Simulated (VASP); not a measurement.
VASP runs on TeRh (a trial cell in the CsCl structure, space group Pm-3m) share one base input (PBE GGA, plane waves, VASP's PBE PAW potentials (set 64)) and change the settings named in each case.

INCAR:
```
SYSTEM = TeRh
PREC = Accurate; ENCUT = 400; LREAL = F
LASPH = T
EDIFF = 1E-6; NELM = 100; ALGO = Normal
LMAXMIX = 4
ISMEAR = 0; SIGMA = 0.05
GGA = PE
ISIF = 2
LWAVE = F; LCHARG = F
```

File POSCAR:
```
TeRh
3.2648550
  1.0000000000   0.0000000000   0.0000000000
  0.0000000000   1.0000000000   0.0000000000
  0.0000000000   0.0000000000   1.0000000000
Rh Te
1 1
Cart
  0.0000000000   0.0000000000   0.0000000000
  0.5000000000   0.5000000000   0.5000000000
```

File KPOINTS:
```
Automatic mesh
0
Gamma
7 7 7
0 0 0
```

POTCAR, in this order: Rh_pv Te (PBE.64 set). Program: vasp_std.

```
change        pressure (GPa)  electronic steps
------------  --------------  ----------------
base run               11.47                11
EDIFF = 1E-2           11.00                 8
EDIFF = 1E-3           12.84                 9
EDIFF = 1E-4           11.44                10
EDIFF = 1E-5           11.46                11
EDIFF = 1E-8           11.48                15
```

At EDIFF = 1E-2 and 1E-3 the electronic loop stops before the stress has settled, so these two pressures are artefacts of the loose threshold. Their size and sign follow no trend. The tightest run gives 11.48 GPa.

 

Unless said otherwise, spin-orbit coupling is left out, though it shifts the bands of the heavy elements here.

Left out are runs that ran out of time, are held back, or changed the cell or the kind of run, fixed moments of cells without a moment, rows past the twelfth, gaps on odd meshes, pressures of charged cells and columns that move by less than the noise.

The structure was generated: TeRh was put into the CsCl type (Pm-3m), which need not be its known phase. The cell was not relaxed at this level. The electron count is odd and the run is not spin-polarised, which forces a metal.
